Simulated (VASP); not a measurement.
Data:

```
CELL_PARAMETERS angstrom
      4.00176     0.00000     0.00000
      0.00000     4.00176     0.00000
      0.00000     0.00000     4.00176
ATOMIC_POSITIONS crystal
  Tl 0.00000 0.00000 0.00000
  Br 0.50000 0.50000 0.50000
```

The numbers are results of optB86b-vdW, VASP's PBE PAW potentials (set 64) (plane waves; VASP), not measurements. Run with 520 eV cut-off, 7×7×7 Γ-centred mesh, Gaussian smearing of 0.050 eV, potentials Tl_d Br.

What does the run give for the energy per atom (σ→0)?

```json
{
 "energy per atom (σ→0)": "-0.439 eV/atom"
}
```

The absolute energy has meaning only against runs of the same code, potentials and settings.

The compound is TlBr in the CsCl type structure. This cell is one point of a volume scan, at 1.03 of the reference volume.
